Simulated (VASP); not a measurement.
Method: PBE GGA, VASP's PBE PAW potentials (set 64) (plane waves; VASP).

A VASP calculation is set up with these files.

**INCAR**
```
ALGO = Normal
DIPOL = 0.5 0.5 0.5
EDIFF = 1E-5
EDIFFG = -0.03
ENCUT = 400
GGA = PE
IBRION = 2
IDIPOL = 3
ISIF = 2
ISMEAR = 1
LASPH = T
LCHARG = F
LDIPOL = T
LMAXMIX = 4
LREAL = F
LWAVE = T
NELM = 100
NELMIN = 4
NSW = 120
PREC = Normal
SIGMA = 0.1
SYSTEM = Mo16N
```

**POSCAR**
```
Mo16N
1.0
  6.3028336435   0.0000000000   0.0000000000
  3.1514168217   4.4567766887   0.0000000000
  0.0000000000   0.0000000000  20.6914615183
Mo N
16 1
Cart
  6.3028336435   2.2283883443   7.1409913448
  3.1514168217   2.2283883443   7.1409913448
  4.7271252326   0.0000000000   7.1062732781
  1.5757084109   0.0000000000   7.0852409889
  6.2944598229   0.0000000000   9.2579824273
  3.1597906424   0.0000000000   9.2579824273
  1.5757084112   2.2160777952   9.2250208918
  4.7271252323   2.2406988935   9.2250208918
  6.3028336435   2.2283883443  11.5374538776
  3.1514168217   2.2283883443  11.5374538776
  4.7271252326   0.0000000000  11.4326971814
  1.5757084109   0.0000000000  11.4661590674
  6.2677988441   0.0000000000  13.6890910039
  3.1864516211   0.0000000000  13.6890910039
  7.8785420547   2.2564942529  13.6623890784
  4.7271252323   2.2002824358  13.6623890784
  1.5757084109   0.0000000000  14.7920343278
```

### KPOINTS
```
Automatic mesh
0
Gamma
5 6 1
0 0 0
```

POTCAR, in this order: Mo N (PBE.64 set). Program: vasp_std.

The resulting files:

**OSZICAR**
```
       N       E                     dE             d eps       ncg     rms          rms(c)
DAV:   1     0.491464245883E+03    0.49146E+03   -0.34927E+04  1920   0.111E+03
DAV:   2    -0.116523199506E+03   -0.60799E+03   -0.58762E+03  2492   0.262E+02
DAV:   3    -0.186151653808E+03   -0.69628E+02   -0.67724E+02  2988   0.804E+01
DAV:   4    -0.190423403107E+03   -0.42717E+01   -0.41922E+01  2832   0.189E+01
DAV:   5    -0.190731968415E+03   -0.30857E+00   -0.30134E+00  3120   0.434E+00    0.564E+01
DAV:   6    -0.184497169080E+03    0.62348E+01   -0.11700E+02  3024   0.313E+01    0.264E+01
DAV:   7    -0.327624377065E+03   -0.14313E+03   -0.13382E+03  3540   0.114E+02    0.489E+01
DAV:   8    -0.184250371199E+03    0.14337E+03   -0.80190E+02  3432   0.834E+01    0.281E+01
DAV:   9    -0.171440650397E+03    0.12810E+02   -0.28155E+02  3472   0.486E+01    0.712E+00
DAV:  10    -0.175545694969E+03   -0.41050E+01   -0.56096E+01  3184   0.187E+01    0.614E+00
DAV:  11    -0.175540261753E+03    0.54332E-02   -0.69664E+00  3096   0.724E+00    0.437E+00
DAV:  12    -0.175477903954E+03    0.62358E-01   -0.10015E+00  3248   0.281E+00    0.379E+00
DAV:  13    -0.175462350379E+03    0.15554E-01   -0.22541E-01  2992   0.134E+00    0.322E+00
DAV:  14    -0.175401722686E+03    0.60628E-01   -0.99289E-01  2904   0.283E+00    0.162E+00
DAV:  15    -0.175380357517E+03    0.21365E-01   -0.45495E-01  3448   0.212E+00    0.126E+00
DAV:  16    -0.175364782254E+03    0.15575E-01   -0.74728E-02  2944   0.989E-01    0.906E-01
DAV:  17    -0.175350498803E+03    0.14283E-01   -0.57042E-02  3080   0.770E-01    0.569E-01
DAV:  18    -0.175347694697E+03    0.28041E-02   -0.18730E-02  3088   0.447E-01    0.354E-01
DAV:  19    -0.175346567045E+03    0.11277E-02   -0.67238E-03  3248   0.255E-01    0.258E-01
DAV:  20    -0.175344941331E+03    0.16257E-02   -0.12379E-02  3120   0.357E-01    0.846E-02
DAV:  21    -0.175345004094E+03   -0.62763E-04   -0.16911E-03  2888   0.147E-01    0.947E-02
DAV:  22    -0.175344834839E+03    0.16926E-03   -0.78802E-04  2952   0.890E-02    0.503E-02
DAV:  23    -0.175344803929E+03    0.30910E-04   -0.40138E-04  3032   0.594E-02    0.411E-02
DAV:  24    -0.175344833583E+03   -0.29655E-04   -0.13737E-04  2840   0.358E-02    0.374E-02
DAV:  25    -0.175344909480E+03   -0.75896E-04   -0.75482E-05  2264   0.284E-02    0.273E-02
DAV:  26    -0.175345046217E+03   -0.13674E-03   -0.96396E-05  2592   0.284E-02    0.121E-02
DAV:  27    -0.175345179962E+03   -0.13375E-03   -0.81516E-05  2584   0.271E-02    0.141E-02
DAV:  28    -0.175345236869E+03   -0.56906E-04   -0.17130E-05  1480   0.172E-02    0.792E-03
DAV:  29    -0.175345348720E+03   -0.11185E-03   -0.10730E-05  1408   0.115E-02    0.574E-03
DAV:  30    -0.175345395432E+03   -0.46712E-04   -0.37994E-06  1272   0.720E-03    0.423E-03
DAV:  31    -0.175345426281E+03   -0.30849E-04   -0.36367E-06  1256   0.602E-03    0.238E-03
DAV:  32    -0.175345435476E+03   -0.91951E-05   -0.24848E-06  1208   0.514E-03
   1 F= -.17534544E+03 E0= -.17534680E+03  d E =-.175345E+03
       N       E                     dE             d eps       ncg     rms          rms(c)
DAV:   1    -0.175345525199E+03   -0.98918E-04   -0.18502E-01  1968   0.163E+00    0.193E-01
DAV:   2    -0.175345905774E+03   -0.38057E-03   -0.44531E-03  2888   0.195E-01    0.144E-01
DAV:   3    -0.175348701704E+03   -0.27959E-02   -0.17008E-02  3624   0.439E-01    0.240E-01
DAV:   4    -0.175345885747E+03    0.28160E-02   -0.17961E-02  3584   0.469E-01    0.529E-02
DAV:   5    -0.175345865475E+03    0.20272E-04   -0.15948E-03  3088   0.120E-01    0.433E-02
DAV:   6    -0.175345840105E+03    0.25370E-04   -0.31815E-04  2912   0.536E-02    0.115E-02
DAV:   7    -0.175345837425E+03    0.26798E-05   -0.30229E-05  1696   0.206E-02
   2 F= -.17534584E+03 E0= -.17534726E+03  d E =-.401950E-03
       N       E                     dE             d eps       ncg     rms          rms(c)
DAV:   1    -0.175345871903E+03   -0.31797E-04   -0.12307E-02  2008   0.419E-01    0.512E-02
DAV:   2    -0.175345910186E+03   -0.38284E-04   -0.38081E-04  2984   0.604E-02    0.410E-02
DAV:   3    -0.175345999440E+03   -0.89253E-04   -0.99206E-04  3200   0.109E-01    0.533E-02
DAV:   4    -0.175345893866E+03    0.10557E-03   -0.60237E-04  3280   0.867E-02    0.150E-02
DAV:   5    -0.175345891829E+03    0.20376E-05   -0.68421E-05  2408   0.248E-02
   3 F= -.17534589E+03 E0= -.17534730E+03  d E =-.456353E-03
       N       E                     dE             d eps       ncg     rms          rms(c)
DAV:   1    -0.175346047664E+03   -0.15380E-03   -0.40329E-02  1960   0.714E-01    0.453E-02
DAV:   2    -0.175346095174E+03   -0.47509E-04   -0.63370E-04  3032   0.687E-02    0.360E-02
DAV:   3    -0.175346200659E+03   -0.10548E-03   -0.82732E-04  3304   0.959E-02    0.514E-02
DAV:   4    -0.175346092728E+03    0.10793E-03   -0.81931E-04  3224   0.102E-01    0.207E-02
DAV:   5    -0.175346083179E+03    0.95485E-05   -0.14787E-04  2704   0.388E-02    0.107E-02
DAV:   6    -0.175346081191E+03    0.19882E-05   -0.16495E-05  1480   0.157E-02
   4 F= -.17534608E+03 E0= -.17534751E+03  d E =-.189363E-03
```

**OUTCAR**
```
------------------------ aborting loop because EDIFF is reached ----------------------------------------
  FORCE on cell =-STRESS in cart. coord.  units (eV):
  Direction    XX          YY          ZZ          XY          YZ          ZX
  --------------------------------------------------------------------------------------
  Total      -11.6769194    -10.8304610     -0.5224704      0.0000000      0.0000000      0.0000000
  in kB      -32.1877766    -29.8544888     -1.4402053      0.0000000      0.0000000      0.0000000
  external PRESSURE =     -21.1608235 kB  Pullay stress =       0.0000000 kB
  volume of cell :      581.23
      direct lattice vectors                 reciprocal lattice vectors
     6.302833643  0.000000000  0.000000000     0.158658796 -0.112188704  0.000000000
     3.151416822  4.456776689  0.000000000     0.000000000  0.224377408  0.000000000
     0.000000000  0.000000000 20.691461518     0.000000000  0.000000000  0.048329114
 POSITION                                       TOTAL-FORCE (eV/Angst)
 -----------------------------------------------------------------------------------
      6.30283      2.22839      7.13951         0.000000      0.000000     -0.001656
      3.15142      2.22839      7.13951         0.000000      0.000000     -0.001656
      4.72713      0.00000      7.10567         0.000000      0.000000      0.000528
      1.57571      0.00000      7.08530         0.000000      0.000000      0.002233
      6.29456      0.00000      9.25859        -0.000001      0.000000     -0.002753
      3.15969      0.00000      9.25859         0.000001      0.000000     -0.002753
      1.57571      2.21598      9.22613         0.000000     -0.001251     -0.004664
      4.72713      2.24080      9.22613        -0.000000      0.001251     -0.004664
      6.30283      2.22839     11.53570         0.000000      0.000000     -0.000836
      3.15142      2.22839     11.53570        -0.000000     -0.000000     -0.000836
      4.72713      0.00000     11.43283         0.000000      0.000000      0.005753
      1.57571      0.00000     11.46765         0.000000      0.000000      0.008388
      6.26790      0.00000     13.69251        -0.013974      0.000000      0.003049
      3.18635      0.00000     13.69251         0.013974      0.000000      0.003049
      7.87854      2.25361     13.66097         0.000000     -0.019239     -0.007843
      4.72713      2.20317     13.66097        -0.000000      0.019239     -0.007843
      1.57571      0.00000     14.79001         0.000000      0.000000      0.012505
 -----------------------------------------------------------------------------------
    total drift:                                0.000017      0.000026      0.001088
  FREE ENERGIE OF THE ION-ELECTRON SYSTEM (eV)
  ---------------------------------------------------
  free  energy   TOTEN  =      -175.3460811911 eV

  energy  without entropy=     -175.3503703000  energy(sigma->0) =     -175.34751089

 reached required accuracy - stopping structural energy minimisation
```
(Selected blocks of OUTCAR.)

### CONTCAR
```
Mo16N
   1.00000000000000
     6.3028336434999996    0.0000000000000000    0.0000000000000000
     3.1514168216999998    4.4567766886999998    0.0000000000000000
     0.0000000000000000    0.0000000000000000   20.6914615182999988
  Mo              N
    16     1
Direct
     0.7500000000000000    0.5000000000000000    0.3450460175703220
     0.2500000000000000    0.5000000000000000    0.3450460175703220
     0.7500000000000000    0.0000000000000000    0.3434106444987277
     0.2500000000000000    0.0000000000000000    0.3424260940308233
     0.9986874397527910    0.0000000000000000    0.4474593293090949
     0.5013125602472090    0.0000000000000000    0.4474593293090949
     0.0013921444884754    0.4972157111230510    0.4458906043384974
     0.4986078555115246    0.5027842888769489    0.4458906043384974
     0.7500000000000000    0.5000000000000000    0.5575102389774554
     0.2500000000000000    0.5000000000000000    0.5575102389774554
     0.7500000000000000    0.0000000000000000    0.5525384437625747
     0.2500000000000000    0.0000000000000000    0.5542213628090571
     0.9944572117021607    0.0000000000000000    0.6617466624970971
     0.5055427882978393    0.0000000000000000    0.6617466624970971
     0.9971706871812197    0.5056586257375625    0.6602227254537172
     0.5028293128187803    0.4943413742624376    0.6602227254537172
     0.2500000000000000    0.0000000000000000    0.7147882985064474
```

OUTCAR:
```
 val. band max:        0.4388654612   @ k =   0.0000   0.5000   0.0000

 cond. band min:       0.4678088036   @ k =   0.2000  -0.0000   0.0000


 Fermi energy:         0.4613002242

 k-point     1 :       0.0000    0.0000    0.0000
  band No.  band energies     occupation
      1     -13.8016      2.00000
      2      -6.2813      2.00000
      3      -5.1031      2.00000
      4      -5.0770      2.00000
      5      -4.8851      2.00000
      6      -4.7397      2.00000
      7      -4.6432      2.00000
      8      -4.6262      2.00000
      9      -4.5892      2.00000
     10      -4.5365      2.00000
     11      -4.5296      2.00000
     12      -4.3903      2.00000
     13      -4.3765      2.00000
     14      -4.2446      2.00000
     15      -4.0842      2.00000
     16      -3.7732      2.00000
     17      -3.6052      2.00000
     18      -3.5466      2.00000
     19      -3.5345      2.00000
     20      -3.5333      2.00000
     21      -2.9443      2.00000
     22      -2.8865      2.00000
     23      -2.8150      2.00000
     24      -2.7686      2.00000
     25      -2.7628      2.00000
     26      -2.4643      2.00000
     27      -2.4486      2.00000
     28      -2.3866      2.00000
     29      -2.3598      2.00000
     30      -2.2645      2.00000
     31      -2.2597      2.00000
     32      -1.8123      2.00000
     33      -1.5499      2.00000
     34      -1.3261      2.00000
     35      -1.0679      2.00000
     36      -0.9799      2.00000
     37      -0.9773      2.00000
     38      -0.8140      2.00000
     39      -0.6029      2.00000
     40      -0.5863      2.00000
     41      -0.4998      2.00000
     42      -0.3586      2.00000
     43      -0.2856      2.00000
     44      -0.2668      2.00000
     45      -0.0604      2.00000
     46       0.7833     -0.00005
     47       0.8238     -0.00000
     48       1.2397     -0.00000
     49       1.2407     -0.00000
     50       1.3546     -0.00000
     51       1.4092     -0.00000
...
```

Only the atoms relax here: the cell is held fixed (ISIF = 2), so the in-plane stress remains at the end.

The cell is a thin slab with vacuum, built from Mo (bcc): (110) face, N adsorbed.
